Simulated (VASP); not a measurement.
**Al10HC: core-level shifts**

Wanted: the chemical shifts that photoemission would resolve in Al10HC.

Method: LDA; plane waves and PAW (H, C, Al), in the first sound run; inputs show where later runs differ, in VASP 6.6.1.

## Step 1: Starting point

The cell holds 12 atoms: 1 H, 1 C and 10 Al. Cell: a = 8.080 Å, b = 2.857 Å, c = 23.263 Å, α = 90.0°, β = 90.0°, γ = 90.0°. It derives from Al. Adsorbate: added CH, site shortbridge, coverage in monolayers 0.5, cell 2x1, faces one. Regions: adsorbate, 2 atoms (1 H and 1 C); layer 1, 2 atoms (2 Al); layer 2, 2 atoms (2 Al); layer 3, 2 atoms (2 Al); other layers, 4 atoms (4 Al). Vacuum lies along c.

As a file:

```xyz
12
Lattice="8.0800 0.0000 0.0000 0.0000 2.8567 0.0000 0.0000 0.0000 23.2634" Properties=species:S:1:pos:R:3
H     0.0016    1.4284   15.7634
C     0.0148    1.4284   14.6634
Al    0.0000    0.0000   13.2134
Al    4.0400    0.0000   13.2134
Al    2.0200    1.4284   11.7851
Al    6.0600    1.4284   11.7851
Al    0.0000    0.0000   10.3567
Al    4.0400    0.0000   10.3567
Al    2.0200    1.4284    8.9284
Al    6.0600    1.4284    8.9284
Al    0.0000    0.0000    7.5000
Al    4.0400    0.0000    7.5000
```

## Step 2: Relaxation

The free atoms are relaxed first inside the given cell, which is kept (ISIF = 0), since core levels depend on the positions.

The input, INCAR:

```
SYSTEM = Al10HC
PREC = Normal
ENCUT = 400
EDIFF = 1E-05
NELM = 100
ISMEAR = 0
SIGMA = 0.1
LREAL = Auto
ALGO = Fast
GGA = CA
NBANDS = 29
LWAVE = .FALSE.
LCHARG = .FALSE.
KPAR = 2
NCORE = 4
IBRION = 2
NSW = 50
ISIF = 0
EDIFFG = -0.05
```

The input, POSCAR:

```
Al10HC
1.0
    8.0800000000      0.0000000000      0.0000000000
    0.0000000000      2.8567113960      0.0000000000
    0.0000000000      0.0000000000     23.2634227920
H C Al
1 1 10
Selective dynamics
Direct
    0.0001938240      0.5000000000      0.6776054810  T T T
    0.0018289480      0.5000000000      0.6303209520  T T T
    0.0000000000      0.0000000000      0.5679913450  T T T
    0.5000000000      0.0000000000      0.5679913450  T T T
    0.2500000000      0.5000000000      0.5065921380  T T T
    0.7500000000      0.5000000000      0.5065921380  T T T
    0.0000000000      0.0000000000      0.4451929320  F F F
    0.5000000000      0.0000000000      0.4451929320  F F F
    0.2500000000      0.5000000000      0.3837937250  F F F
    0.7500000000      0.5000000000      0.3837937250  F F F
    0.0000000000      0.0000000000      0.3223945190  F F F
    0.5000000000      0.0000000000      0.3223945190  F F F
```

The input, KPOINTS:

```
Automatic mesh
0
Gamma
3 6 1
0 0 0
```

Potentials, in the order of the species: H, C and Al (PBE family, release 64).

The run is started by

```bash
mpirun -np 8 vasp_std
```

What it wrote:

```text
[banner, memory and clock lines left out]
running    8 mpi-ranks, on    1 nodes
 distrk:  each k-point on    4 cores,    2 groups
 distr:  one band on    4 cores,    1 groups

 POSCAR found type information on POSCAR H C Al
 POSCAR found :  3 types and      12 ions
|                                                                             |
|               ----> ADVICE to this user running VASP <----                  |
|                                                                             |
|     You enforced a specific xc type in the INCAR file but a different       |
|     [... a line on the potential file left out ...]
|     I HOPE YOU KNOW WHAT YOU ARE DOING!                                     |
|                                                                             |

 LDA part: xc-table for (Slater(with rela. corr.)+CA(PZ))
 , standard interpolation
 POSCAR, INCAR and KPOINTS ok, starting setup
 FFT: planning ... GRIDC
 FFT: planning ... GRID_SOFT
 FFT: planning ... GRID
 WAVECAR not read
 entering main loop
       N       E                     dE             d eps       ncg     rms          rms(c)
DAV:   1     0.106519485585E+03    0.10652E+03   -0.92724E+03   464   0.686E+02
DAV:   2    -0.385065514886E+02   -0.14503E+03   -0.13657E+03   608   0.143E+02
DAV:   3    -0.534285665760E+02   -0.14922E+02   -0.14128E+02   720   0.411E+01
DAV:   4    -0.539580888575E+02   -0.52952E+00   -0.48827E+00   619   0.872E+00
DAV:   5    -0.539797996857E+02   -0.21711E-01   -0.21706E-01   750   0.187E+00    0.103E+01
RMM:   6    -0.570905806962E+02   -0.31108E+01   -0.99038E+00   475   0.769E+00    0.107E+01
RMM:   7    -0.499381077363E+02    0.71525E+01   -0.31848E+00   464   0.519E+00    0.321E+00
RMM:   8    -0.496340960440E+02    0.30401E+00   -0.61191E-01   475   0.239E+00    0.250E+00
RMM:   9    -0.496171666511E+02    0.16929E-01   -0.63163E-01   486   0.231E+00    0.213E+00
RMM:  10    -0.496227211277E+02   -0.55545E-02   -0.21051E-01   470   0.133E+00    0.266E+00
RMM:  11    -0.494525311615E+02    0.17019E+00   -0.30372E-02   489   0.622E-01    0.631E-01
RMM:  12    -0.494537936942E+02   -0.12625E-02   -0.25385E-02   493   0.492E-01    0.923E-01
RMM:  13    -0.494437835242E+02    0.10010E-01   -0.53811E-03   477   0.277E-01    0.400E-01
RMM:  14    -0.494547001010E+02   -0.10917E-01   -0.13027E-02   491   0.329E-01    0.105E+00
RMM:  15    -0.494427235846E+02    0.11977E-01   -0.27481E-03   472   0.172E-01    0.733E-02
RMM:  16    -0.494442953570E+02   -0.15718E-02   -0.15435E-03   483   0.120E-01    0.141E-01
RMM:  17    -0.494454291089E+02   -0.11338E-02   -0.60780E-04   473   0.711E-02    0.823E-02
RMM:  18    -0.494462470018E+02   -0.81789E-03   -0.28287E-04   471   0.553E-02    0.866E-02
RMM:  19    -0.494464895745E+02   -0.24257E-03   -0.88160E-05   412   0.300E-02    0.251E-02
RMM:  20    -0.494466697092E+02   -0.18013E-03   -0.35159E-05   355   0.188E-02    0.419E-03
RMM:  21    -0.494467357807E+02   -0.66072E-04   -0.26083E-05   343   0.142E-02    0.120E-02
RMM:  22    -0.494467929375E+02   -0.57157E-04   -0.85197E-06   323   0.102E-02    0.181E-02
RMM:  23    -0.494468373755E+02   -0.44438E-04   -0.43642E-06   308   0.757E-03    0.145E-03
RMM:  24    -0.494468690589E+02   -0.31683E-04   -0.29256E-06   289   0.600E-03    0.778E-03
RMM:  25    -0.494468843237E+02   -0.15265E-04   -0.10663E-06   227   0.434E-03    0.665E-04
RMM:  26    -0.494468914618E+02   -0.71381E-05   -0.75300E-07   209   0.398E-03
   1 F= -.49446891E+02 E0= -.49425984E+02  d E =-.494469E+02
 curvature:   0.00 expect dE= 0.000E+00 dE for cont linesearch  0.000E+00
 trial: gam= 0.00000 g(F)=  0.480E+00 g(S)=  0.000E+00 ort = 0.000E+00 (trialstep = 0.100E+01)
 search vector abs. value=  0.480E+00
 bond charge predicted
       N       E                     dE             d eps       ncg     rms          rms(c)
DAV:   1    -0.496945047682E+02   -0.24762E+00   -0.33033E+01   479   0.286E+01    0.176E+00
RMM:   2    -0.498296752999E+02   -0.13517E+00   -0.81952E-01   480   0.354E+00    0.280E+00
RMM:   3    -0.496492897750E+02    0.18039E+00   -0.18282E-01   477   0.163E+00    0.922E-01
RMM:   4    -0.496254727733E+02    0.23817E-01   -0.40241E-02   494   0.868E-01    0.637E-01
RMM:   5    -0.496162528022E+02    0.92200E-02   -0.27681E-02   495   0.606E-01    0.321E-01
RMM:   6    -0.496136027836E+02    0.26500E-02   -0.96694E-03   535   0.372E-01    0.117E-01
RMM:   7    -0.496134961245E+02    0.10666E-03   -0.14545E-03   516   0.153E-01    0.399E-02
RMM:   8    -0.496135137041E+02   -0.17580E-04   -0.37624E-04   488   0.775E-02    0.149E-02
RMM:   9    -0.496135395218E+02   -0.25818E-04   -0.79235E-05   410   0.370E-02    0.771E-03
RMM:  10    -0.496135660509E+02   -0.26529E-04   -0.22250E-05   351   0.202E-02    0.658E-03
RMM:  11    -0.496135698570E+02   -0.38061E-05   -0.60483E-06   320   0.125E-02
   2 F= -.49613570E+02 E0= -.49603247E+02  d E =-.166678E+00
[... from here on, the cycles between the ionic steps are left out ...]
   3 F= -.49634540E+02 E0= -.49622876E+02  d E =-.187649E+00
   4 F= -.49773394E+02 E0= -.49763150E+02  d E =-.138854E+00
   5 F= -.49773723E+02 E0= -.49763486E+02  d E =-.139183E+00
   6 F= -.49750741E+02 E0= -.49740709E+02  d E =0.229823E-01
   7 F= -.49794164E+02 E0= -.49784010E+02  d E =-.204411E-01
   8 F= -.49806440E+02 E0= -.49796344E+02  d E =-.122756E-01
   9 F= -.49827312E+02 E0= -.49817249E+02  d E =-.331481E-01
  10 F= -.49829034E+02 E0= -.49818973E+02  d E =-.348698E-01
  11 F= -.49838836E+02 E0= -.49828818E+02  d E =-.980176E-02
  12 F= -.49860468E+02 E0= -.49850779E+02  d E =-.314338E-01
  13 F= -.49865651E+02 E0= -.49857405E+02  d E =-.366168E-01
  14 F= -.49870054E+02 E0= -.49861118E+02  d E =-.410203E-01
  15 F= -.49877459E+02 E0= -.49868526E+02  d E =-.740469E-02
  16 F= -.49878986E+02 E0= -.49870051E+02  d E =-.893175E-02
  17 F= -.49882000E+02 E0= -.49873067E+02  d E =-.301415E-02
  18 F= -.49890170E+02 E0= -.49881235E+02  d E =-.111838E-01
  19 F= -.49902387E+02 E0= -.49893434E+02  d E =-.234012E-01
  20 F= -.49911389E+02 E0= -.49902326E+02  d E =-.324031E-01
  21 F= -.49917052E+02 E0= -.49908114E+02  d E =-.566287E-02
  22 F= -.49926320E+02 E0= -.49917622E+02  d E =-.149309E-01
  23 F= -.49926905E+02 E0= -.49918242E+02  d E =-.155162E-01
  24 F= -.49933656E+02 E0= -.49925183E+02  d E =-.675051E-02
  25 F= -.49940474E+02 E0= -.49932253E+02  d E =-.135687E-01
  26 F= -.49936569E+02 E0= -.49928650E+02  d E =-.966367E-02
  27 F= -.49941923E+02 E0= -.49933815E+02  d E =-.150175E-01
  28 F= -.49938685E+02 E0= -.49930514E+02  d E =0.323747E-02
  29 F= -.49942883E+02 E0= -.49934761E+02  d E =-.959758E-03
  30 F= -.49943738E+02 E0= -.49935508E+02  d E =-.855618E-03
  31 F= -.49943991E+02 E0= -.49935662E+02  d E =-.110843E-02
  32 F= -.49944630E+02 E0= -.49936144E+02  d E =-.638487E-03
  33 F= -.49945012E+02 E0= -.49936264E+02  d E =-.102112E-02
  34 F= -.49944875E+02 E0= -.49936031E+02  d E =0.137369E-03
 trial-energy change:    0.000137  1 .order    0.000124   -0.000633    0.000882
 step:   0.4050(harm=  0.4050)  dis= 0.00124  next Energy=   -49.945144 (dE=-0.132E-03)
 bond charge predicted
       N       E                     dE             d eps       ncg     rms          rms(c)
DAV:   1    -0.499451288364E+02   -0.24423E-03   -0.10823E-02   484   0.539E-01    0.298E-02
RMM:   2    -0.499451457103E+02   -0.16874E-04   -0.43050E-04   466   0.877E-02    0.158E-02
RMM:   3    -0.499451458779E+02   -0.16755E-06   -0.69990E-05   368   0.398E-02
  35 F= -.49945146E+02 E0= -.49936358E+02  d E =-.133666E-03
 curvature:  -0.31 expect dE=-0.430E-04 dE for cont linesearch -0.322E-06
 trial: gam= 0.34836 g(F)=  0.140E-03 g(S)=  0.000E+00 ort =-0.322E-04 (trialstep = 0.856E+00)
 search vector abs. value=  0.238E-03
 reached required accuracy - stopping structural energy minimisation
```

Elapsed: 33 s, on 8 MPI ranks of Intel Xeon 6975P-C (Granite Rapids), shared host; peak memory 1.2 GiB; 4.3 min of CPU time.

The logs omit lines about the potential files and the build; timing stands in the text.

From OUTCAR (step 2):

```text
ion  position               nearest neighbor table
   1  0.000  0.500  0.678-   2 1.10
   2  0.002  0.500  0.630-   1 1.10   3 2.04   3 2.04
   3  0.000  0.000  0.568-   2 2.04   2 2.04   7 2.86   5 2.86   6 2.86   5 2.86   6 2.86
   4  0.500  0.000  0.568-   8 2.86   6 2.86   5 2.86   5 2.86   6 2.86
   5  0.250  0.500  0.507-   7 2.86   8 2.86   7 2.86   8 2.86   9 2.86   3 2.86   4 2.86   4 2.86
                             3 2.86
   6  0.750  0.500  0.507-   7 2.86   8 2.86   7 2.86   8 2.86  10 2.86   3 2.86   4 2.86   4 2.86
                             3 2.86
   7  0.000  0.000  0.445-   5 2.86   6 2.86   5 2.86   6 2.86  11 2.86   3 2.86  10 2.86   9 2.86
                             9 2.86  10 2.86
   8  0.500  0.000  0.445-   5 2.86   6 2.86   5 2.86   6 2.86  12 2.86   4 2.86  10 2.86   9 2.86
                             9 2.86  10 2.86
   9  0.250  0.500  0.384-  11 2.86  12 2.86  11 2.86  12 2.86   5 2.86   7 2.86   8 2.86   7 2.86
                             8 2.86
  10  0.750  0.500  0.384-  11 2.86  12 2.86  11 2.86  12 2.86   6 2.86   7 2.86   8 2.86   7 2.86
                             8 2.86
  11  0.000  0.000  0.322-   9 2.86  10 2.86   9 2.86  10 2.86   7 2.86
  12  0.500  0.000  0.322-   9 2.86  10 2.86   9 2.86  10 2.86   8 2.86

  LATTYP: Found a simple orthorhombic cell.
 ALAT       =     2.8567113960
 B/A-ratio  =     2.8284271247
 C/A-ratio  =     8.1434277276

 Subroutine GETGRP returns: Found  2 space group operations
 (whereof  2 operations were pure point group operations)

The static configuration has the point symmetry C_1h.

 Found      8 irreducible k-points:

   k-points           NKPTS =      8   k-points in BZ     NKDIM =      8   number of bands    NBANDS=     29

   dimension x,y,z NGX =    40 NGY =   14 NGZ =  120
   dimension x,y,z NGXF=    80 NGYF=   28 NGZF=  240

   ENCUT  =  400.0 eV  29.40 Ry    5.42 a.u.  13.18  4.66 37.94*2*pi/ulx,y,z

   NELECT =      35.0000    total number of electrons

 k-points in reciprocal lattice and weights: Automatic mesh
   0.00000000  0.00000000  0.00000000       0.056
   0.33333333  0.00000000  0.00000000       0.111
   0.00000000  0.16666667  0.00000000       0.111
   0.33333333  0.16666667  0.00000000       0.222
   0.00000000  0.33333333  0.00000000       0.111
   0.33333333  0.33333333  0.00000000       0.222
   0.00000000  0.50000000  0.00000000       0.056
   0.33333333  0.50000000  0.00000000       0.111

 average (electrostatic) potential at core
       1 -37.2144       2 -54.2153       3 -79.1884       4 -80.4275       5 -80.3019
       6 -80.2984       7 -80.3470       8 -80.2498       9 -80.3769      10 -80.3774
      11 -80.6386      12 -80.3485

 E-fermi :  -0.6030

 k-point     1 :       0.0000    0.0000    0.0000
  band No.  band energies     occupation
    ...
     13      -2.9201      2.00000
     14      -1.8784      2.00000
     15      -1.5939      2.00000
     16      -1.3027      2.00000
     17      -0.9769      2.00000
     18       0.0366      0.00000
     19       0.4011      0.00000
     20       0.4218      0.00000
     21       0.4675      0.00000
     22       1.8160      0.00000
    ...

 k-point     2 :       0.3333    0.0000    0.0000
  band No.  band energies     occupation
    ...
     12      -3.2634      2.00000
     13      -3.2080      2.00000
     14      -2.9047      2.00000
     15      -1.6992      2.00000
     16      -1.1155      2.00000
     17      -0.1541      0.00000
     18       0.1880      0.00000
     19       0.4674      0.00000
     20       0.9093      0.00000
     21       1.2777      0.00000
    ...

 k-point     3 :       0.0000    0.1667    0.0000
  band No.  band energies     occupation
    ...
     13      -2.4833      2.00000
     14      -1.4843      2.00000
     15      -1.2350      2.00000
     16      -1.0332      2.00000
     17      -0.8661      1.99980
     18      -0.5311      0.30878
     19       0.4669      0.00000
     20       0.8299      0.00000
     21       0.8404      0.00000
     22       1.1475      0.00000
    ...

  energy-cutoff  :      400.00
  volume of cell :      536.97
      direct lattice vectors                 reciprocal lattice vectors
     8.080000000  0.000000000  0.000000000     0.123762376  0.000000000  0.000000000
     0.000000000  2.856711396  0.000000000     0.000000000  0.350052862  0.000000000
     0.000000000  0.000000000 23.263422792     0.000000000  0.000000000  0.042985936

 POSITION                                       TOTAL-FORCE (eV/Angst)
 -----------------------------------------------------------------------------------
      0.01184      1.42836     15.30908         0.003338      0.000000      0.033680
      0.00700      1.42836     14.21360         0.005631      0.000000     -0.030448
      8.07560      0.00000     13.02331        -0.003091      0.000000     -0.016683
      4.03988      0.00000     13.06220        -0.001690      0.000000      0.019175
      2.07546      1.42836     11.73651        -0.010116      0.000000      0.001250
      6.00261      1.42836     11.73408         0.006452      0.000000     -0.001493
      0.00000      0.00000     10.35671         0.003638      0.000000     -0.119889
      4.04000      0.00000     10.35671        -0.007907      0.000000     -0.568089
      2.02000      1.42836      8.92836         0.131523      0.000000     -0.050638
      6.06000      1.42836      8.92836        -0.129572      0.000000     -0.056436
      0.00000      0.00000      7.50000        -0.000483      0.000000      0.397926
      4.04000      0.00000      7.50000         0.002277      0.000000      0.391645
 -----------------------------------------------------------------------------------
    total drift:                               -0.001930      0.000000     -0.028241

  FREE ENERGIE OF THE ION-ELECTRON SYSTEM (eV)
  ---------------------------------------------------
  free  energy   TOTEN  =       -49.9451458779 eV

  energy  without entropy=      -49.9275704377  energy(sigma->0) =      -49.93635816

 reached required accuracy - stopping structural energy minimisation

[... 3 further parts left out ...]
```

CONTCAR:

```
Al10HC
   1.00000000000000
     8.0800000000000001    0.0000000000000000    0.0000000000000000
     0.0000000000000000    2.8567113960000001    0.0000000000000000
     0.0000000000000000    0.0000000000000000   23.2634227920000001
  H               C               Al
     1     1    10
Selective dynamics
Direct
     0.0014648024412745    0.5000000000000000    0.6580749278901478   T   T   T
     0.0008666822042494    0.5000000000000000    0.6109849555798005   T   T   T
     0.9994551760091551    0.0000000000000000    0.5598193038780382   T   T   T
     0.4999849664609387    0.0000000000000000    0.5614906872131974   T   T   T
     0.2568633612812227    0.5000000000000000    0.5045049169834041   T   T   T
     0.7428968648963568    0.5000000000000000    0.5044003714474868   T   T   T
     0.0000000000000000    0.0000000000000000    0.4451929319999977   F   F   F
     0.5000000000000000    0.0000000000000000    0.4451929319999977   F   F   F
     0.2500000000000000    0.5000000000000000    0.3837937249999968   F   F   F
     0.7500000000000000    0.5000000000000000    0.3837937249999968   F   F   F
     0.0000000000000000    0.0000000000000000    0.3223945189999995   F   F   F
     0.5000000000000000    0.0000000000000000    0.3223945189999995   F   F   F
```

This run has no spin polarisation. The PAW data sets were made with PBE, though LDA sets exist; this is a small mismatch. The run keeps the 2 symmetry operations of its start, so it cannot find a distortion of lower symmetry.

Relaxation path (22 of 35):

```
step  energy less that of the first step (eV)  largest force (eV/Å)
   1                                   0.0000                2.3808
   3                                  -0.1876                2.2625
   4                                  -0.3265                0.9618
   6                                  -0.3038                2.5069
   7                                  -0.3473                0.5418
   9                                  -0.3804                0.5339
  11                                  -0.3919                0.5442
  12                                  -0.4136                0.5150
  14                                  -0.4232                0.6456
  16                                  -0.4321                0.6226
  17                                  -0.4351                0.6128
  19                                  -0.4555                0.5551
  20                                  -0.4645                0.4807
  22                                  -0.4794                0.4764
  24                                  -0.4868                0.5066
  25                                  -0.4936                0.5592
  27                                  -0.4950                0.5989
  29                                  -0.4960                0.6042
  30                                  -0.4968                0.6008
  32                                  -0.4977                0.5878
  33                                  -0.4981                0.5733
  35                                  -0.4983                0.5681
```

The atoms that moved most (Å):

```
atom      dx     dy      dz  length
  H1   0.010  0.000  -0.454   0.454
  C2  -0.008  0.000  -0.450   0.450
 Al3  -0.004  0.000  -0.190   0.190
 Al4   0.000  0.000  -0.151   0.151
 Al6  -0.057  0.000  -0.051   0.077
 Al5   0.055  0.000  -0.049   0.074
```

The relaxed structure:

```
H C Al
1.0
     8.08000    0.00000    0.00000
     0.00000    2.85671    0.00000
     0.00000    0.00000   23.26342
H C Al
1 1 10
Direct
  0.00146 0.50000 0.65807
  0.00087 0.50000 0.61098
  0.99946 0.00000 0.55982
  0.49998 0.00000 0.56149
  0.25686 0.50000 0.50450
  0.74290 0.50000 0.50440
  0.00000 0.00000 0.44519
  0.50000 0.00000 0.44519
  0.25000 0.50000 0.38379
  0.75000 0.50000 0.38379
  0.00000 0.00000 0.32239
  0.50000 0.00000 0.32239
```

Numbers from this step:

* free energy (TOTEN): -49.95 eV
* energy at zero smearing: -49.94 eV
* Fermi energy: -0.603 eV

The forces on the free atoms are under 0.05 eV/Å, while the fixed ones keep up to 0.57 eV/Å.

(Continued in part 2 of 3.)

[Lines on the potential files, build, host, timing and source positions are cut from VASP's logs without a mark.]

[Logs are printed without paths, hosts, clocks, repeated set-up lines and the standing remarks that a program may print on its own settings, such as how far it seeks lower states.]

[Hosts, paths, dates, database ids (printed as entryN), source tags and the programs' standing remarks are cut or masked in the printed files.]
